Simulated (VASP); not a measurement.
# MgI2 (1T-MgI2, 1 layer) in VASP: a series of runs

MgI2 (1T-MgI2, 1 layer) is run at these levels: PBE; tasks: single point, relaxation of the atoms.

Program: VASP 6.6.1. These are calculated values, not measurements. Logs are shortened: lines on timing, memory, paths and dates and some standing lists are left out, and cuts for length are marked.

### Step 1. The cell of the first run

The cell holds a slab with vacuum, 3 atoms: a = 4.200 Å, b = 4.200 Å, c = 18.592 Å, α = 90.00°, β = 90.00°, γ = 120.00°.

### Step 2. Single point, PBE

Contents of INCAR:

```
SYSTEM = MgI2
PREC     = Accurate       ! precision mode
ENCUT    = 520            ! plane-wave cutoff, eV
EDIFF    = 1E-7           ! SCF threshold, eV
ISMEAR   = -1             ! smearing method
SIGMA    = 0.05           ! smearing width, eV
LREAL    = .FALSE.        ! projectors in reciprocal space
LASPH    = .TRUE.         ! aspherical terms in the spheres
NELM     = 80             ! most SCF steps
ALGO     = Normal         ! electronic algorithm
ISIF     = 2              ! what is computed and relaxed
LWAVE    = .FALSE.        ! write WAVECAR
LCHARG   = .FALSE.        ! write CHGCAR
GGA      = PE             ! functional
NBANDS   = 15             ! bands
```

Contents of KPOINTS:

```
regular mesh
0
G
  6 6 1
  0 0 0
```

Contents of POSCAR:

```
MgI2
1.0
    4.2000000000      0.0000000000      0.0000000000
   -2.1000000000      3.6373066959      0.0000000000
    0.0000000000      0.0000000000     18.5921035859
I Mg
2 1
Direct
    0.6666666667      0.3333333333      0.4098281213
    0.3333333333      0.6666666667      0.5901718787
    0.0000000000      0.0000000000      0.5000000000
```

Potentials or basis: VASP PAW PBE potentials, release 64 (I, Mg).

Launch:

```bash
$ cat potpaw_PBE.64/I/POTCAR potpaw_PBE.64/Mg/POTCAR > POTCAR
$ mpirun -np 1 vasp_std > vasp.out
```

OUTCAR:

```text
SYSTEM = MgI2
   PREC = Accurate
   ENCUT = 520
   EDIFF = 1E-7
   ISMEAR = -1
   LREAL = .FALSE.
   LASPH = .TRUE.
   NELM = 80
   ISIF = 2
   GGA = PE

 ion  position               nearest neighbor table
   1  0.667  0.333  0.410-   3 2.95   3 2.95   3 2.95
   2  0.333  0.667  0.590-   3 2.95   3 2.95   3 2.95
   3  0.000  0.000  0.500-   1 2.95   2 2.95   1 2.95   2 2.95   1 2.95   2 2.95

  LATTYP: Found a hexagonal cell.
 ALAT       =     4.2000000000
 C/A-ratio  =     4.4266913300

  Lattice vectors:

 A1 = (   4.2000000000,   0.0000000000,   0.0000000000)
 A2 = (  -2.1000000000,   3.6373066959,   0.0000000000)
 A3 = (   0.0000000000,   0.0000000000,  18.5921035859)

Analysis of symmetry for initial positions (statically):
=====================================================================
 Subroutine PRICEL returns:
 Original cell was already a primitive cell.

 Routine SETGRP: Setting up the symmetry group for a
 hexagonal supercell.

 Subroutine GETGRP returns: Found 12 space group operations
 (whereof 12 operations were pure point group operations)
 out of a pool of 24 trial point group operations.

The static configuration has the point symmetry D_3d.

Analysis of symmetry for dynamics (positions and initial velocities):
=====================================================================
 Subroutine PRICEL returns:
 Original cell was already a primitive cell.

 Routine SETGRP: Setting up the symmetry group for a
 hexagonal supercell.

 Subroutine GETGRP returns: Found 12 space group operations
 (whereof 12 operations were pure point group operations)
 out of a pool of 24 trial point group operations.

The dynamic configuration has the point symmetry D_3d.

 Subroutine INISYM returns: Found 12 space group operations
 (whereof 12 operations are pure point group operations),
 and found     1 'primitive' translations

----------------------------------------------------------------------------------------

                                     Primitive cell

  volume of cell :     284.0258

  direct lattice vectors                    reciprocal lattice vectors
     4.200000000  0.000000000  0.000000000     0.238095238  0.137464350  0.000000000
    -2.100000000  3.637306696  0.000000000     0.000000000  0.274928700  0.000000000
     0.000000000  0.000000000 18.592103586     0.000000000  0.000000000  0.053786275

  length of vectors
     4.200000000  4.200000000 18.592103586     0.274928700  0.274928700  0.053786275

  position of ions in fractional coordinates (direct lattice)
     0.666666667  0.333333333  0.409828121
[... 75 lines left out ...]
   EMIN   =  10.00;   EMAX   =-10.00  energy-range for DOS
   EFERMI =   0.00;   METHOD = LEGACY
   ISMEAR =    -1;   SIGMA  =   0.05  broadening in eV -4-tet -1-fermi 0-gaus
   EFERMI_NEDOS =   21; number of points for ismear=-14 and -15
   IALGO  =     38    algorithm
   IMIX   =      4    mixing-type and parameters
     AMIX     =   0.40;   BMIX     =  1.00
     AMIX_MAG =   1.60;   BMIX_MAG =  1.00
  volume/ion in A,a.u.               =      94.68       638.90
  Fermi-wavevector in a.u.,A,eV,Ry     =   0.627570  1.185936  5.358576  0.393844
  Thomas-Fermi vector in A             =   1.689215
   LORBIT       =      0    0 simple, 1 ext, 2 COOP (PROOUT), +10 PAW based schemes
   GGA     = PE    functional components
   LHFCALC =     F    Hartree Fock is set to
   AEXX    =    0.0000 exact exchange contribution
   IVDW    =     0    specifies the selected vdW correction
   LEPSILON=     F    determine dielectric tensor
   LRPA    =     F    only Hartree local field effects (RPA)
 non-spin polarized calculation
  energy-cutoff  :      520.00
  volume of cell :      284.03
 maximum number of plane-waves:      7680
 NGX is ok and might be reduce to    32
   NGX = 15   NGY = 15   NGZ = 69

 number of electron      15.9999999 magnetization

 Free energy of the ion-electron system (eV)
  ---------------------------------------------------
  ext. energy  EPLUGINS =         0.00000000
  ---------------------------------------------------
  free energy    TOTEN  =        -7.73220718 eV

  energy without entropy =       -7.73220718  energy(sigma->0) =       -7.73220718

 E-fermi :  -2.2636     XC(G=0):  -3.4767

 val. band max:       -3.3437798507   @ k =   0.0000   0.0000   0.0000
 cond. band min:       0.2914535193   @ k =   0.5000  -0.0000   0.0000
 fundamental gap:      3.6352333700
 Fermi energy:        -2.2636249074

 k-point     1 :       0.0000    0.0000    0.0000
  band No.  band energies     occupation
      1     -15.0881      2.00000
      2     -14.5849      2.00000
      3      -6.2153      2.00000
      4      -3.9295      2.00000
      5      -3.6107      2.00000
      6      -3.6107      2.00000
      7      -3.3438      2.00000
      8      -3.3438      2.00000
      9       0.6345      0.00000
     10       1.5543      0.00000
     11       2.7211      0.00000
     12       2.7887      0.00000
     13       3.3441      0.00000
     14       3.3441      0.00000
[... 95 lines left out ...]
      2     -14.3440      2.00000
      3      -6.3516      2.00000
      4      -5.6568      2.00000
      5      -5.6568      2.00000
      6      -5.1579      2.00000
      7      -4.0327      2.00000
      8      -4.0327      2.00000
      9       1.0790      0.00000
     10       3.1473      0.00000
     11       3.1473      0.00000
     12       4.5853      0.00000
     13       4.7215      0.00000
     14       5.0136      0.00000
     15       5.0136      0.00000

------------------------ aborting loop because EDIFF is reached ----------------------------------------

  FORCE on cell =-STRESS in cart. coord.  units (eV):
  Direction    XX          YY          ZZ          XY          YZ          ZX
  --------------------------------------------------------------------------------------
  -------------------------------------------------------------------------------------
  Total        0.0040769      0.0040769     -0.0523877     -0.0000000      0.0000000     -0.0000000
  in kB        0.0229976      0.0229976     -0.2955170     -0.0000000      0.0000000     -0.0000000
  external PRESSURE =      -0.0831739 kB  Pullay stress =       0.0000000 kB

 VOLUME and BASIS-vectors are now :
 -----------------------------------------------------------------------------
  energy-cutoff  :      520.00
  volume of cell :      284.03
      direct lattice vectors                 reciprocal lattice vectors
     4.200000000  0.000000000  0.000000000     0.238095238  0.137464350  0.000000000
    -2.100000000  3.637306696  0.000000000     0.000000000  0.274928700  0.000000000
     0.000000000  0.000000000 18.592103586     0.000000000  0.000000000  0.053786275

 POSITION                                       TOTAL-FORCE (eV/Angst)
 -----------------------------------------------------------------------------------
      2.10000      1.21244      7.61957        -0.000000      0.000000      0.015362
     -0.00000      2.42487     10.97254         0.000000      0.000000     -0.015362
      0.00000      0.00000      9.29605        -0.000000      0.000000      0.000000
 -----------------------------------------------------------------------------------
    total drift:                               -0.000000      0.000000     -0.000000

  FREE ENERGIE OF THE ION-ELECTRON SYSTEM (eV)
  ---------------------------------------------------
  free  energy   TOTEN  =        -7.7322071789 eV

  energy  without entropy=       -7.7322071788  energy(sigma->0) =       -7.73220718
```

It took 28 s on 1 thread of Intel Xeon 6975P-C (Granite Rapids), shared host; peak memory 0.37 GiB.

Results:

```
Free energy            : -7.7322 eV
Largest force          : 0.015 eV/Å
Band gap on the k mesh : 3.64 eV, indirect (least direct gap 3.98 eV)
```

Forces in eV/Å, atoms in the order of the input:
```
I    0.000  0.000  0.015
I    0.000  0.000 -0.015
Mg   0.000  0.000  0.000
```

Levels at points of the mesh, in eV from the valence-band top:
| k point | band 4 | band 5 | band 6 | band 7 | band 8 | band 9 | band 10 | band 11 | band 12 | band 13 |
| --- | --- | --- | --- | --- | --- | --- | --- | --- | --- | --- |
| (0.00, 0.00, 0.00) | -0.59 | -0.27 | -0.27 | 0.00 | 0.00 | 3.98 | 4.90 | 6.06 | 6.13 | 6.69 |
| (0.50, 0.00, 0.00) | -2.73 | -1.28 | -1.12 | -0.64 | -0.41 | 3.64 | 5.49 | 5.76 | 6.64 | 7.41 |

Caveat: spin-orbit coupling is left out, which moves the levels of the heavy elements.

### Step 3. Relaxation of the atoms, PBE

Contents of INCAR:

```
PREC = Accurate
ENCUT = 520
EDIFF = 1E-6
ISMEAR = -1
SIGMA = 0.05
LREAL = F
LASPH = T
NELM = 60
ALGO = Normal
ISIF = 2
LWAVE = F
LCHARG = F
GGA = PE
IBRION = 2
NSW = 80
EDIFFG = -0.02
```

Contents of KPOINTS:

```
Automatic mesh
0
Gamma
  6 6 1
```

Contents of POSCAR:

```
MgI2
1.0
    4.2000000000      0.0000000000      0.0000000000
   -2.1000000000      3.6373066959      0.0000000000
    0.0000000000      0.0000000000     18.5921035859
I Mg
2 1
Direct
    0.6666666667      0.3333333333      0.4302902016
    0.3333333333      0.6666666667      0.5697097984
    0.0000000000      0.0000000000      0.5000000000
```

Potentials or basis: VASP PAW PBE potentials, release 64 (I, Mg).

Launch:

```bash
$ cat potpaw_PBE.64/I/POTCAR potpaw_PBE.64/Mg/POTCAR > POTCAR
$ mpirun -np 1 vasp_std > vasp.out
```

Run time: 52 s. Hardware: 1 thread of Intel Xeon 6975P-C (Granite Rapids), shared host; peak memory 0.39 GiB.

It converged, with:

```
Free energy               : -7.7323 eV
Energy gained by relaxing : 276.8 meV/atom
Ionic steps               : 4
Band gap on the k mesh    : 3.64 eV, indirect (least direct gap 3.99 eV)
```

The path:
```tsv
step	energy change (eV)	largest force (eV/Å)	pressure (GPa)
1	0.0000	2.4031	2.97
2	-0.4547	1.5366	1.86
3	-0.8300	0.0355	0.05
4	-0.8303	0.0002	0.01
```

Final structure:
```
CELL_PARAMETERS angstrom
4.20000 0.00000 0.00000
-2.10000 3.63731 0.00000
0.00000 0.00000 18.59210
ATOMIC_POSITIONS crystal
I 0.66667 0.33333 0.41000
I 0.33333 0.66667 0.59000
Mg 0.00000 0.00000 0.50000
```

Levels at points of the mesh, in eV from the valence-band top:
```csv
k point,band 5,band 6,band 7,band 8,band 9,band 10,band 11,band 12
"(0.00, 0.00, 0.00)",-0.27,-0.27,0.00,0.00,3.99,4.90,6.05,6.13
"(0.50, 0.00, 0.00)",-1.27,-1.12,-0.63,-0.41,3.64,5.49,5.77,6.66
```

Caveat: spin-orbit coupling is left out, which moves the levels of the heavy elements.
